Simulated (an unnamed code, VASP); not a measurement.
## NiS (NiAs prototype): VASP beside the unnamed code

Wanted: the spread between two codes on one cell, functional and k mesh. The start cell is built, not measured: As first built, before any earlier steps moved the atoms or strained the cell (in the runner's words): NiAs prototype, lattice guessed from radii. The cell is taken from a series of runs on this material, whose earlier steps may have relaxed, scaled, displaced or heated it; both programs get it as it stands.

Program: the unnamed code. Level of theory: plane waves, with VASP 6.6.1 beside it; HSE06. Results are calculated unless marked as measured.

### 1. Starting point

Symmetry: P6_3/mmc, No. 194, hexagonal system. Conventional cell: a = 3.547 Å, b = 3.547 Å, c = 5.662 Å, α = 90.00°, β = 90.00°, γ = 120.00°. Nearest to Ni lie 6 S at 2.49 Å. Nearest to S lie 6 Ni at 2.49 Å. As first built, before any earlier steps moved the atoms or strained the cell (in the runner's words): NiAs prototype, lattice guessed from radii. Farther neighbours and most contacts between anions are not listed.

### 2. The unnamed code: single point, HSE06

The unnamed code runs on its default PAW (the set named soft_2) files.

With cell and atoms fixed, the geometry can't cause a difference; cores, projectors, grids and the points listed under the comparison can.

input.yaml

```yaml
crystal:
  lattice:
    - [3.546669622, 0.0, 0.0]
    - [-1.773334811, 3.071505992, 0.0]
    - [0.0, 0.0, 5.662351028]
  atoms:
    - { symbol: Ni, position: [0.0, 0.0, 0.0], spin: 2.0 }
    - { symbol: Ni, position: [0.0, 0.0, 0.5], spin: -2.0 }
    - { symbol: S, position: [0.333333333, 0.666666667, 0.25] }
    - { symbol: S, position: [0.666666667, 0.333333333, 0.75] }
magnetization:
  spin_polarized: true
kpoints:
  mp_grid: { grid: [7, 7, 4] }
hamiltonian:
  xc: hse06
scf:
  occupations: { method: fermi_dirac, width: 0.05 }
output:
  eigenvalues: true
```

Run with:

```console
dft run input.yaml --threads 4 --pin off --max-ram 8192MiB --backend cpu --events-out ev --progress --plain --runs-dir out
```

Numbers of over 12 decimals in the logs are rounded to 6 here.

Log:

```text
Engine: dft, aarch64-unknown-linux-gnu
Pseudopotentials: kind: paw
Pseudopotential: Ni, paw, valence charge 18, recommended cutoff 420 eV (normal), Ni.paw
Pseudopotential: S, paw, valence charge 6, recommended cutoff 420 eV (normal), S.paw
Functional definition: HSE06
  parameter a = 0.25
  parameter omega = 0.11/bohr
  exchange = pbe_x - a*pbe_x_sr(omega) + a*exact_x_sr(omega)
  correlation = pbe_c
Crystal: 4 atoms, lattice volume = 61.683 Å³
Basis set: ecut = 420 eV, 1177 PW (Γ)
Bands: 32, of which v1, the nominal top of the filled ones, is band 24 counted from 1 (23 counted from 0)
Symmetry: 12 space group operations
Space group: P-3m1 (ITA 164), of the structure as read, at distance tolerance 4.0e-5 Å
Magnetic group: BNS 194.269 (UNI 1499), of the structure as read, at distance tolerance 4.0e-5 Å
k-points: 28 of 196
Non-local potential: Ni, projectors of the file, l = 0: 3, l = 1: 2, l = 2: 3, l = 3: 1
Non-local potential: S, projectors of the file, l = 0: 2, l = 1: 2, l = 2: 2
PAW form: soft (Blöchl's): semilocal exchange-correlation on the pseudo side does not see the compensation charge
PAW frozen core: Ni, regenerated for the run's functional, and the local potential with it (the file was generated under x = pbe(κ = 0.804, μ = 0.219515), c = pbe(β = 0.066725))
PAW frozen core: S, regenerated for the run's functional, and the local potential with it (the file was generated under x = pbe(κ = 0.804, μ = 0.219515), c = pbe(β = 0.066725))
PAW one-centre angular grid: Ni, 590 points (default); XC on 96 Gauss nodes
PAW one-centre angular grid: S, 110 points (default); XC on 64 Gauss nodes
Initial density: superposition of atomic densities (chi_scale 0.1, normalization cell)
Starting moments: Σ|m| = 4 μB on 2 of 4 sites
Starting magnetic order: altermagnet, g-wave, bulk spin-momentum locking; spin-degenerate planes through Γ normal to [0 0 1], [1 -1 0], [1 2 0], [2 1 0] of the run's lattice
Initial wavefunctions: pseudopotential atomic-orbital guess
Functional: x = pbe(κ = 0.804, μ = 0.219515), c = pbe(β = 0.066725), warm-up for x = pbe(κ = 0.804, μ = 0.219515) + 0.25 (exact − pbe) at short range (hse, ω = 0.207870 Å⁻¹), c = pbe(β = 0.066725); HSE06 as pw.x's `hse` composes it (authors' and Libxc's form: `xc: wpbeh`)
iter 1 solved again at ethr=1.83e-2 eV; its pass at ethr=1.00e-1 eV (dr2=8.79e0 eV) is discarded
SCF iter   1: F=—  HF=-13484.481296 eV  |F-HF|=—  |Δ(HF+E_count)|=         —  Δρ=1.23e-1 (↑1.23e-1 ↓1.23e-1)  dr2=8.99e0  dr2_m=5.72e0  M=0.000 μB ∫|m|=1.461 μB  β_m=0.30  ethr=1.83e-2  ⟨swp⟩=2.2  Hψ=8827  notcnv=0
preconditioner: auto → Kerker (q_TF=auto, 2.617 Å⁻¹)  [metal: Δε(μ)=0.104 eV  Ē_g=9.523 eV  σ=0.050 eV  W_gap=0.46  n_scr=22 (ndim 8)  ℏωp=26.7 eV  f_vac=0.000  D(μ)=1.74/eV (n_scr^D=10)]
spin=Collinear: Kerker preconditioning applied to the charge; magnetization (m = ρ↑ − ρ↓) channel mixes plain (no charge-response kernel on spin).
iter 2 solved again at ethr=8.78e-4 eV; its pass at ethr=1.83e-2 eV (dr2=4.22e-1 eV) is discarded
SCF iter   2: F=—  HF=-13484.150718 eV  |F-HF|=—  |Δ(HF+E_count)|=   3.31e-1  Δρ=4.94e-2 (↑4.94e-2 ↓4.93e-2)  dr2=4.80e-1  dr2_m=1.04e0  M=0.000 μB ∫|m|=2.158 μB  β_m=0.30  ethr=8.78e-4  ⟨swp⟩=4.1  Hψ=8059  notcnv=0  defer=13
preconditioner: auto → none  [insulator: Δε(μ)=0.155 eV  Ē_g=9.023 eV  σ=0.050 eV  W_gap=0.52  n_scr=22 (ndim 8)  ℏωp=26.7 eV  f_vac=0.000  D(μ)=1.57/eV (n_scr^D=8)]
SCF iter   3: F=—  HF=-13484.165415 eV  |F-HF|=—  |Δ(HF+E_count)|=   1.47e-2  Δρ=4.21e-2 (↑4.17e-2 ↓4.21e-2)  dr2=2.34e-1  dr2_m=8.73e-1  M=-0.001 μB ∫|m|=1.949 μB  β_m=0.30  ethr=8.78e-4  ⟨swp⟩=3.3  Hψ=4322  notcnv=0  defer=15
SCF iter   4: F=—  HF=-13484.202269 eV  |F-HF|=—  |Δ(HF+E_count)|=   3.69e-2  Δρ=2.95e-2 (↑2.95e-2 ↓2.15e-2)  dr2=5.30e-2  dr2_m=3.64e-1  M=0.023 μB ∫|m|=2.020 μB  β_m=0.30  ethr=4.88e-4  ⟨swp⟩=3.3  Hψ=3823  notcnv=0  defer=8
SCF iter   5: F=—  HF=-13484.250373 eV  |F-HF|=—  |Δ(HF+E_count)|=   4.81e-2  Δρ=2.06e-2 (↑1.70e-2 ↓2.06e-2)  dr2=1.22e-2  dr2_m=1.99e-1  M=-0.007 μB ∫|m|=2.013 μB  β_m=0.30  ethr=1.10e-4  ⟨swp⟩=3.7  Hψ=3815  notcnv=0  defer=19
SCF iter   6: F=—  HF=-13484.279451 eV  |F-HF|=—  |Δ(HF+E_count)|=   2.91e-2  Δρ=1.39e-2 (↑1.39e-2 ↓1.36e-2)  dr2=5.22e-3  dr2_m=1.05e-1  M=0.001 μB ∫|m|=2.013 μB  β_m=0.30  ethr=2.54e-5  ⟨swp⟩=3.8  Hψ=3844  notcnv=0  defer=16
Mixer restart at iter 6: flushing history
spin-set hold released at iteration 6 (site moments contracting): the magnetisation degrees of freedom join the quasi-Newton model from the next iteration; the mixer history was flushed
SCF iter   7: F=—  HF=-13484.295373 eV  |F-HF|=—  |Δ(HF+E_count)|=   1.59e-2  Δρ=1.21e-2 (↑1.08e-2 ↓1.21e-2)  dr2=4.49e-3  dr2_m=7.34e-2  M=-0.002 μB ∫|m|=1.978 μB  β_m=0.65  ethr=1.09e-5  ⟨swp⟩=3.6  Hψ=4069  notcnv=0  defer=11
[...]
preconditioner: auto → none  [insulator: Δε(μ)=0.895 eV  Ē_g=11.168 eV  σ=0.050 eV  W_gap=1.00  n_scr=22 (ndim 8)  ℏωp=26.7 eV  f_vac=0.004  D(μ)=0.00/eV (n_scr^D=0)]
[...]
SCF 2 stopped early in 6 iterations: F = -13483.461673 eV  dr2 = 1.37e-4
  greatest PAW one-centre occupation: 1.003 electrons in one spin orbital (limit 2), on the Ni atom at site 0 (counted from 0), in its partial waves of l = 1
hybrid outer 1: dexx = +1.284e0 eV, tail = 4.00e-3 eV
Exchange kernel: α = 0.2500, screened, ω = 0.2079 Å⁻¹, Wigner–Seitz truncation, v(0) = 1046.7229 eV·Å³, q-mesh 7×7×4, nearest image of the exchange supercell L = 22.65 Å, pair-density grid 18×18×25, without the augmentation charges, whose exchange is taken in its separable form by FFT convolution over the k-point mesh (sized by the pseudopotential files, 24×24×40 at the most), smooth part of the exact exchange by density-matrix convolution
Frozen-core exchange: fock
[...]
preconditioner: auto → none  [insulator: Δε(μ)=2.256 eV  Ē_g=11.832 eV  σ=0.050 eV  W_gap=1.00  n_scr=22 (ndim 8)  ℏωp=26.7 eV  f_vac=0.006  D(μ)=0.00/eV (n_scr^D=0)]
[...]
SCF iter   4: F=—  HF=-13483.462783 eV  |F-HF|=—  |Δ(HF+E_count)|=   1.07e-5  Δρ=1.96e-4 (↑1.90e-4 ↓1.96e-4)  dr2=6.35e-5  dr2_m=4.22e-6  M=-0.000 μB ∫|m|=3.466 μB  β_m=0.52  ethr=1.12e-7  ⟨swp⟩=4.0  Hψ=4140  notcnv=0
SCF iter   5: F=—  HF=-13483.462776 eV  |F-HF|=—  |Δ(HF+E_count)|=   6.53e-6  Δρ=1.26e-4 (↑1.02e-4 ↓1.26e-4)  dr2=2.35e-5  dr2_m=1.31e-6  M=-0.000 μB ∫|m|=3.466 μB  β_m=0.58  ethr=1.12e-7  ⟨swp⟩=2.0  Hψ=3140  notcnv=0  defer=1
SCF iter   6: F=—  HF=-13483.462773 eV  |F-HF|=—  |Δ(HF+E_count)|=   3.04e-6  Δρ=4.71e-5 (↑3.73e-5 ↓4.71e-5)  dr2=2.88e-6  dr2_m=2.03e-7  M=0.000 μB ∫|m|=3.466 μB  β_m=0.49  ethr=4.77e-8  ⟨swp⟩=3.1  Hψ=3686  notcnv=0  defer=1
SCF iter   7: F=—  HF=-13483.462773 eV  |F-HF|=—  |Δ(HF+E_count)|=   5.53e-7  Δρ=2.21e-5 (↑2.21e-5 ↓8.92e-6)  dr2=5.13e-7  dr2_m=4.86e-8  M=-0.000 μB ∫|m|=3.466 μB  β_m=0.69  ethr=5.87e-9  ⟨swp⟩=3.4  Hψ=3846  notcnv=0  defer=6
SCF iter   8: F=—  HF=-13483.462773 eV  |F-HF|=—  |Δ(HF+E_count)|=   5.26e-8  Δρ=1.29e-5 (↑5.93e-6 ↓1.29e-5)  dr2=3.12e-7  dr2_m=1.15e-8  M=-0.000 μB ∫|m|=3.466 μB  β_m=0.62  ethr=1.05e-9  ⟨swp⟩=3.4  Hψ=3885  notcnv=0  defer=4
iter 9 solved again at ethr=2.12e-11 eV; its pass at ethr=6.34e-10 eV (dr2=1.02e-8 eV) is discarded
SCF iter   9: F=-13483.462773 eV  HF=-13483.462773 eV  |F-HF|=9.21e-9  |Δ(HF+E_count)|=   5.63e-8  Δρ=3.29e-6 (↑1.56e-6 ↓3.29e-6)  dr2=9.43e-9  dr2_m=1.14e-9  M=-0.000 μB ∫|m|=3.466 μB  ethr=2.12e-11  ⟨swp⟩=4.2  Hψ=7976  notcnv=0  defer=8
eigensolver tolerance schedule: the retry pair's looser diagonalisation over-reported the residual by 0.15 of it (diagonalisation noise at 0.16 of the residual, at the tolerance the schedule requests for it); recorded, not acted on — ethr = c·dr2/N_el stays at c = 1.0e-1
SCF 3 converged in 9 iterations: F = -13483.462773 eV  dr2 = 9.43e-9
  greatest PAW one-centre occupation: 1.003 electrons in one spin orbital (limit 2), on the Ni atom at site 1 (counted from 0), in its partial waves of l = 1
hybrid outer 2: dexx = +1.057e-4 eV, tail = 4.66e-6 eV, Δε = 3.47e-2 eV (about 1.56e-3 eV left of the loop's levels)
Exchange kernel: α = 0.2500, screened, ω = 0.2079 Å⁻¹, Wigner–Seitz truncation, v(0) = 1046.7229 eV·Å³, q-mesh 7×7×4, nearest image of the exchange supercell L = 22.65 Å, pair-density grid 18×18×25, without the augmentation charges, whose exchange is taken in its separable form by FFT convolution over the k-point mesh (sized by the pseudopotential files, 24×24×40 at the most), smooth part of the exact exchange by density-matrix convolution
Frozen-core exchange: fock
SCF iter   1: F=—  HF=-13483.462779 eV  |F-HF|=—  |Δ(HF+E_count)|=         —  Δρ=2.85e-5 (↑2.45e-5 ↓2.85e-5)  dr2=5.94e-7  dr2_m=3.08e-7  M=0.000 μB ∫|m|=3.466 μB  β_m=0.30  ethr=4.85e-8  ⟨swp⟩=4.2  Hψ=3760  notcnv=0
preconditioner: auto → none  [insulator: Δε(μ)=2.278 eV  Ē_g=11.835 eV  σ=0.050 eV  W_gap=1.00  n_scr=22 (ndim 8)  ℏωp=26.7 eV  f_vac=0.006  D(μ)=0.00/eV (n_scr^D=0)]
SCF iter   2: F=—  HF=-13483.462779 eV  |F-HF|=—  |Δ(HF+E_count)|=   1.58e-7  Δρ=2.49e-5 (↑2.49e-5 ↓2.39e-5)  dr2=1.31e-7  dr2_m=3.06e-7  M=-0.000 μB ∫|m|=3.467 μB  β_m=0.50  ethr=1.03e-9  ⟨swp⟩=3.2  Hψ=4026  notcnv=0  defer=4
SCF iter   3: F=-13483.462779 eV  HF=-13483.462779 eV  |F-HF|=3.67e-8  |Δ(HF+E_count)|=   2.49e-8  Δρ=1.20e-5 (↑5.96e-6 ↓1.20e-5)  dr2=4.74e-8  dr2_m=4.04e-8  M=0.000 μB ∫|m|=3.467 μB  ethr=2.66e-10  ⟨swp⟩=4.0  Hψ=4285  notcnv=0  defer=3
SCF 4 converged in 3 iterations: F = -13483.462779 eV  dr2 = 4.74e-8
hybrid outer 3: dexx = +3.297e-7 eV, tail = 2.39e-7 eV, Δε = 1.73e-3 eV (about 6.07e-4 eV left of the loop's levels)
this state was not tested for a lower state beside it, because the functional holds exact exchange (a hybrid, or Hartree-Fock), whose exchange loop this test does not read (fock_operator); the stability check (scf.self_checks: high) cannot read this state: a pseudopotential is PAW: the check reads norm-conserving sets alone
hybrid SCF converged: 3 outer / 18 inner (+21 warm-up), last move |dexx| = 3.30e-7 eV, tail = 2.39e-7 eV
Magnetization: 0.0000 μB (24.0000 up, 24.0000 down)
Absolute magnetization: 3.4672 μB (∫|ρ↑−ρ↓|, with the PAW one-centre terms)
Spin contamination: 1.8406 ħ² per cell (⟨S²⟩ above its minimum at these occupations)
Per-site moments (μB) at R_I (Å): [(1.512973, 1.026855), (-1.512950, 1.026855), (-8.235848395034228e-6, 1.026855), (-8.23584839464955e-6, 1.026855)]
Free energy (F): -13483.462779 eV
Frozen-core exchange: fock
Harris-Foulkes:  -13483.462779 eV  (|F-HF|=3.67e-8)
Internal energy: -13483.462779 eV  (E = F + TS)
E sigma→0 (E₀):  -13483.462779 eV
Fermi energy:    10.939243 eV
--- Per-component energies (eV) ---
  E_band       = -951.534005
  E_kinetic    = 765.698278
  E_local      = -9305.615754  (includes V_loc(G=0)·N_el)
  E_nonlocal   = 1347.388357
  E_hartree    = 3925.632778
  E_xc         = -288.653891
  E_vxc        = -309.800834  (∫ρ·V_xc dr)
  E_exx        = -216.696261  (= α·E_x^exact, valence–valence)
  E_paw        = -4325.366887  (= ΣΔE_a)
  E_vpaw       = -867.073303  (= ΣTr[D̂ρ^β])
  E_aug_tail   = 0.000998  (compensation charges beyond the density's cutoff)
  E_ewald      = -5385.231160
  E_core_change = -0.619236  (= ΣΔE_core)
  E_smearing   = -0.000000  (= −TS)
  E_closure    = -0.000000  (closes the sum)
  Σ components = -13483.462779   (vs F -13483.462779, Δ=0.00e0)
--- Band table (eV; the first three rows and the last of 56) ---
  k-point 0 ↑: bands = [... 20 lower, 8.3412, 9.1541, 9.1541, 9.5246, 12.9398, 12.9398, 14.5643, 15.0439, ... 4 higher]
  k-point 1 ↑: bands = [... 20 lower, 8.0104, 8.4624, 9.5570, 9.5570, 12.9232, 12.9232, 15.3638, 15.5050, ... 4 higher]
  k-point 2 ↑: bands = [... 20 lower, 7.7987, 7.7987, 9.8460, 9.8460, 12.9046, 12.9046, 15.9463, 16.1305, ... 4 higher]
  k-point 27 ↓: bands = [... 20 lower, 7.1262, 7.1890, 8.3986, 8.4621, 12.8351, 13.1589, 16.0974, 16.2883, ... 4 higher]
```

Elapsed: 46 s, on 4 threads of Arm Neoverse V2, shared host; peak memory 2.1 GiB.

[end of part 1 of 2]

[Lines on the potential files, build, host, timing and source positions are cut from VASP's logs without a mark.]

[Logs are printed without paths, hosts, clocks, repeated set-up lines and the standing remarks that a program may print on its own settings, such as how far it seeks lower states.]

[Hosts, paths, dates, database ids (printed as entryN), source tags and the programs' standing remarks are cut or masked in the printed files.]

[VASP runs that did not converge can be left out without a line of their own.]
